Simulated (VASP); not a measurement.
# SrNbO3 (Pm-3m) in VASP: single point with PBEsol

Aim: the single point of SrNbO3 with PBEsol.

Everything below comes from runs of VASP 6.6.1. Logs are shortened: lines on timing, memory, paths and dates and some standing lists are left out, and cuts for length are marked.

### Step 1. The cell of the first run

The structure is cubic, space group Pm-3m (No. 221). Conventional cell: a = 4.018 Å, b = 4.018 Å, c = 4.018 Å, α = 90.00°, β = 90.00°, γ = 90.00°. Sr (site symmetry m-3m) has 12 O at 2.84 Å and 8 Nb at 3.48 Å within 3.7 Å. Nb (site symmetry m-3m) has 6 O at 2.01 Å within 2.7 Å. O (site symmetry 4/mmm) has 2 Nb at 2.01 Å within 2.7 Å.

### Step 2. Single point, PBEsol

INCAR reads:

```
PREC = Accurate
ENCUT = 600
EDIFF = 1E-6
ISMEAR = 0
SIGMA = 0.1
LREAL = F
LASPH = T
NELM = 120
ALGO = Normal
ISIF = 2
LWAVE = F
LCHARG = T
GGA = PS
LELF = T
LVHAR = T
NBANDS = 28
GGA_COMPAT = F
```

KPOINTS reads:

```
regular mesh
0
Gamma
  10 10 10
```

POSCAR reads:

```
SrNbO3
1.0
    4.0183836644      0.0000000000      0.0000000000
    0.0000000000      4.0183836644      0.0000000000
    0.0000000000      0.0000000000      4.0183836644
Sr Nb O
1 1 3
Direct
    0.0000000000      0.0000000000      0.0000000000
    0.5000000000      0.5000000000      0.5000000000
    0.5000000000      0.5000000000      0.0000000000
    0.0000000000      0.5000000000      0.5000000000
    0.5000000000      0.0000000000      0.5000000000
```

Potentials or basis: VASP PAW PBE potentials, release 64 (Sr_sv, Nb_sv, O).

On the command line:

```bash
> cat potpaw_PBE.64/Sr_sv/POTCAR potpaw_PBE.64/Nb_sv/POTCAR potpaw_PBE.64/O/POTCAR > POTCAR
> mpirun -np 1 vasp_std > vasp.out
```

OUTCAR:

```text
PREC = Accurate
   ENCUT = 600
   EDIFF = 1E-6
   ISMEAR = 0
   LREAL = F
   LASPH = T
   NELM = 120
   ISIF = 2
   GGA = PS

 ion  position               nearest neighbor table
   1  0.000  0.000  0.000-   3 2.84   4 2.84   5 2.84   4 2.84   5 2.84   3 2.84   4 2.84   4 2.84
                             3 2.84   5 2.84   5 2.84   3 2.84   2 3.48   2 3.48   2 3.48   2 3.48
   2  0.500  0.500  0.500-   3 2.01   4 2.01   5 2.01   3 2.01   5 2.01   4 2.01   1 3.48   1 3.48
                             1 3.48   1 3.48   1 3.48   1 3.48   1 3.48   1 3.48
   3  0.500  0.500  0.000-   2 2.01   2 2.01   1 2.84   1 2.84   1 2.84   1 2.84
   4  0.000  0.500  0.500-   2 2.01   2 2.01   1 2.84   1 2.84   1 2.84   1 2.84
   5  0.500  0.000  0.500-   2 2.01   2 2.01   1 2.84   1 2.84   1 2.84   1 2.84

  LATTYP: Found a simple cubic cell.
 ALAT       =     4.0183836644

  Lattice vectors:

 A1 = (   4.0183836644,   0.0000000000,   0.0000000000)
 A2 = (   0.0000000000,   4.0183836644,   0.0000000000)
 A3 = (   0.0000000000,   0.0000000000,   4.0183836644)

Analysis of symmetry for initial positions (statically):
=====================================================================
 Subroutine PRICEL returns:
 Original cell was already a primitive cell.

 Routine SETGRP: Setting up the symmetry group for a
 simple cubic supercell.

 Subroutine GETGRP returns: Found 48 space group operations
 (whereof 48 operations were pure point group operations)
 out of a pool of 48 trial point group operations.

The static configuration has the point symmetry O_h .

Analysis of symmetry for dynamics (positions and initial velocities):
=====================================================================
 Subroutine PRICEL returns:
 Original cell was already a primitive cell.

 Routine SETGRP: Setting up the symmetry group for a
 simple cubic supercell.

 Subroutine GETGRP returns: Found 48 space group operations
 (whereof 48 operations were pure point group operations)
 out of a pool of 48 trial point group operations.

The dynamic configuration has the point symmetry O_h .

 Subroutine INISYM returns: Found 48 space group operations
 (whereof 48 operations are pure point group operations),
 and found     1 'primitive' translations

----------------------------------------------------------------------------------------

                                     Primitive cell

  volume of cell :      64.8865

  direct lattice vectors                    reciprocal lattice vectors
     4.018383664  0.000000000  0.000000000     0.248856277  0.000000000  0.000000000
     0.000000000  4.018383664  0.000000000     0.000000000  0.248856277  0.000000000
     0.000000000  0.000000000  4.018383664     0.000000000  0.000000000  0.248856277

  length of vectors
     4.018383664  4.018383664  4.018383664     0.248856277  0.248856277  0.248856277

  position of ions in fractional coordinates (direct lattice)
     0.000000000  0.000000000  0.000000000
     0.500000000  0.500000000  0.500000000
     0.500000000  0.500000000  0.000000000
     0.000000000  0.500000000  0.500000000
     0.500000000  0.000000000  0.500000000

  ion indices of the primitive-cell ions
   primitive index   ion index
                 1           1
                 2           2
                 3           3
                 4           4
                 5           5

----------------------------------------------------------------------------------------

 KPOINTS: regular mesh

Automatic generation of k-mesh.
 Grid dimensions read from file:
 generate k-points for:   10   10   10

 Generating k-lattice:

  Cartesian coordinates                     Fractional coordinates (reciprocal lattice)
     0.024885628  0.000000000  0.000000000     0.100000000  0.000000000  0.000000000
     0.000000000  0.024885628  0.000000000     0.000000000  0.100000000  0.000000000
     0.000000000  0.000000000  0.024885628     0.000000000  0.000000000  0.100000000

  Length of vectors
     0.024885628  0.024885628  0.024885628

  Shift w.r.t. Gamma in fractional coordinates (k-lattice)
     0.000000000  0.000000000  0.000000000

 Subroutine IBZKPT returns following result:
 ===========================================

 Found     56 irreducible k-points:

 Following reciprocal coordinates:
            Coordinates               Weight
  0.000000  0.000000  0.000000      1.000000
  0.100000  0.000000  0.000000      6.000000
  0.200000  0.000000  0.000000      6.000000
  0.300000  0.000000  0.000000      6.000000
  0.400000  0.000000  0.000000      6.000000
  0.500000  0.000000  0.000000      3.000000
[... 16 lines left out ...]
  0.200000  0.100000  0.100000     24.000000
  0.300000  0.100000  0.100000     24.000000
 [... further k-points ...]
   k-points           NKPTS =     56   k-points in BZ     NKDIM =     56   number of bands    NBANDS=     28
   number of dos      NEDOS =    301   number of ions     NIONS =      5
   total plane-waves  NPLWV =  32768
   dimension x,y,z NGX =    32 NGY =   32 NGZ =   32
   dimension x,y,z NGXF=    64 NGYF=   64 NGZF=   64
   ions per type =               1   1   3
   NGX,Y,Z   is equivalent  to a cutoff of  13.24, 13.24, 13.24 a.u.
   NGXF,Y,Z  is equivalent  to a cutoff of  26.48, 26.48, 26.48 a.u.
 SYSTEM =  unknown system
   PREC   = accura    normal or accurate (medium, high low for compatibility)
   ISTART =      0    job   : 0-new  1-cont  2-samecut
   ICHARG =      2    charge: 1-file 2-atom 10-const
   ISPIN  =      1    spin polarized calculation?
   LNONCOLLINEAR =      F non collinear calculations
   LSORBIT =      F    spin-orbit coupling
   LASPH  =      T    aspherical Exc in radial PAW
   ENCUT  =  600.0 eV  44.10 Ry    6.64 a.u.   8.03  8.03  8.03*2*pi/ulx,y,z
   NELM   =    120;   NELMIN=  2; NELMDL= -5     # of ELM steps
   EDIFF  = 0.1E-05   stopping-criterion for ELM
   LREAL  =      F    real-space projection
   EDIFFG = 0.1E-04   stopping-criterion for IOM
   NSW    =      0    number of steps for IOM
   IBRION =     -1    ionic relax: 0-MD 1-quasi-New 2-CG
   NFREE  =      0    steps in history (QN), initial steepest desc. (CG)
   ISIF   =      2    stress and relaxation
   ISYM   =      2    0-nonsym 1-usesym 2-fastsym
   POTIM  = 0.5000    time-step for ionic-motion
   TEBEG  =    0.0;   TEEND  =   0.0 temperature during run
   PSTRESS=    0.0 pullay stress
   NELECT =      41.0000    total number of electrons
   NUPDOWN=      -1.0000    fix difference up-down
   EMIN   =  10.00;   EMAX   =-10.00  energy-range for DOS
   EFERMI =   0.00;   METHOD = LEGACY
   ISMEAR =     0;   SIGMA  =   0.10  broadening in eV -4-tet -1-fermi 0-gaus
   EFERMI_NEDOS =   21; number of points for ismear=-14 and -15
   IALGO  =     38    algorithm
   IMIX   =      4    mixing-type and parameters
     AMIX     =   0.40;   BMIX     =  1.00
     AMIX_MAG =   1.60;   BMIX_MAG =  1.00
  volume/ion in A,a.u.               =      12.98        87.58
  Fermi-wavevector in a.u.,A,eV,Ry     =   1.404811  2.654709 26.851034  1.973495
  Thomas-Fermi vector in A             =   2.527336
   LORBIT       =      0    0 simple, 1 ext, 2 COOP (PROOUT), +10 PAW based schemes
   GGA     = PS    functional components
   LHFCALC =     F    Hartree Fock is set to
   AEXX    =    0.0000 exact exchange contribution
   IVDW    =     0    specifies the selected vdW correction
   LEPSILON=     F    determine dielectric tensor
   LRPA    =     F    only Hartree local field effects (RPA)
 non-spin polarized calculation
 Gauss-broadening in eV      SIGMA  =   0.10
  energy-cutoff  :      600.00
  volume of cell :       64.89
 maximum number of plane-waves:      2208
   NGX = 17   NGY = 17   NGZ = 17

 number of electron      41.0000009 magnetization

 Free energy of the ion-electron system (eV)
  ---------------------------------------------------
  ext. energy  EPLUGINS =         0.00000000
  ---------------------------------------------------
  free energy    TOTEN  =       -43.08383743 eV

  energy without entropy =      -43.07497847  energy(sigma->0) =      -43.07940795

 E-fermi :   7.7425     XC(G=0): -11.3892

 val. band max:        7.7159701303   @ k =   0.5000   0.2000   0.0000
 cond. band min:       7.7543346898   @ k =   0.2000   0.2000   0.1000
 fundamental gap:      0.0383645595
 Fermi energy:         7.7425271943

 k-point     1 :       0.0000    0.0000    0.0000
  band No.  band energies     occupation
      1     -48.7863      2.00000
      2     -28.5973      2.00000
      3     -25.0260      2.00000
      4     -25.0260      2.00000
      5     -25.0260      2.00000
      6     -12.8227      2.00000
[... 20 lines left out ...]
     27      10.8300      0.00000
     28      10.8300      0.00000

 k-point     2 :       0.1000    0.0000    0.0000
  band No.  band energies     occupation
      1     -48.7861      2.00000
      2     -28.5962      2.00000
      3     -25.0419      2.00000
      4     -25.0254      2.00000
      5     -25.0254      2.00000
      6     -12.8216      2.00000
[... 20 lines left out ...]
     27      10.8318      0.00000
     28      11.2272      0.00000

 k-point     3 :       0.2000    0.0000    0.0000
  band No.  band energies     occupation
      1     -48.7854      2.00000
      2     -28.5934      2.00000
      3     -25.0829      2.00000
      4     -25.0239      2.00000
      5     -25.0239      2.00000
      6     -12.8687      2.00000
[... 20 lines left out ...]
     27      10.8370      0.00000
     28      12.2132      0.00000

 k-point     4 :       0.3000    0.0000    0.0000
  band No.  band energies     occupation
      1     -48.7846      2.00000
      2     -28.5901      2.00000
      3     -25.1327      2.00000
      4     -25.0220      2.00000
      5     -25.0220      2.00000
      6     -12.9651      2.00000
[... 578 lines left out ...]
     27      11.4241      0.00000
     28      11.4243      0.00000

 k-point    23 :       0.2000    0.1000    0.1000
  band No.  band energies     occupation
      1     -48.7849      2.00000
      2     -28.5909      2.00000
      3     -25.0823      2.00000
      4     -25.0399      2.00000
      5     -25.0392      2.00000
      6     -12.7870      2.00000
[... 20 lines left out ...]
     27      11.4264      0.00000
     28      12.5312      0.00000

 k-point    24 :       0.3000    0.1000    0.1000
  band No.  band energies     occupation
      1     -48.7841      2.00000
      2     -28.5871      2.00000
      3     -25.1326      2.00000
      4     -25.0380      2.00000
      5     -25.0379      2.00000
      6     -12.8535      2.00000
[... 20 lines left out ...]
     27      11.4274      0.00000
     28      12.3441      0.00000

 [... further k-points ...]
[... 5 lines left out ...]
  --------------------------------------------------------------------------------------
  -------------------------------------------------------------------------------------
  Total       -0.0781985     -0.0781985     -0.0781985      0.0000000     -0.0000000      0.0000000
  in kB       -1.9308785     -1.9308785     -1.9308785      0.0000000     -0.0000000      0.0000000
  external PRESSURE =      -1.9308785 kB  Pullay stress =       0.0000000 kB

 VOLUME and BASIS-vectors are now :
 -----------------------------------------------------------------------------
  energy-cutoff  :      600.00
  volume of cell :       64.89
      direct lattice vectors                 reciprocal lattice vectors
     4.018383664  0.000000000  0.000000000     0.248856277  0.000000000  0.000000000
     0.000000000  4.018383664  0.000000000     0.000000000  0.248856277  0.000000000
     0.000000000  0.000000000  4.018383664     0.000000000  0.000000000  0.248856277

 POSITION                                       TOTAL-FORCE (eV/Angst)
 -----------------------------------------------------------------------------------
      0.00000      0.00000      0.00000         0.000000      0.000000      0.000000
      2.00919      2.00919      2.00919         0.000000      0.000000      0.000000
      2.00919      2.00919      0.00000         0.000000      0.000000      0.000000
      0.00000      2.00919      2.00919         0.000000      0.000000      0.000000
      2.00919      0.00000      2.00919         0.000000      0.000000      0.000000
 -----------------------------------------------------------------------------------
    total drift:                                0.000000     -0.000000     -0.000000

  FREE ENERGIE OF THE ION-ELECTRON SYSTEM (eV)
  ---------------------------------------------------
  free  energy   TOTEN  =       -43.0838374320 eV

  energy  without entropy=      -43.0749784652  energy(sigma->0) =      -43.07940795
```

Wall time 77 s (1 thread of Intel Xeon (Emerald Rapids), shared host); peak memory 0.26 GiB.

What came out:

```yaml
Free_energy: -43.0838 eV
Pressure: -0.2 GPa
Band_gap_on_the_k_mesh: zero (an odd number of electrons rules out a gap without spin polarisation)
```

Caveat: the PAW data sets were made with another functional, which shifts forces and pressure a little; an odd number of electrons without spin polarisation forces a metal; a magnetic or distorted state may lie lower.

The gap in the log of VASP goes by the Fermi energy; the results here count the filled bands.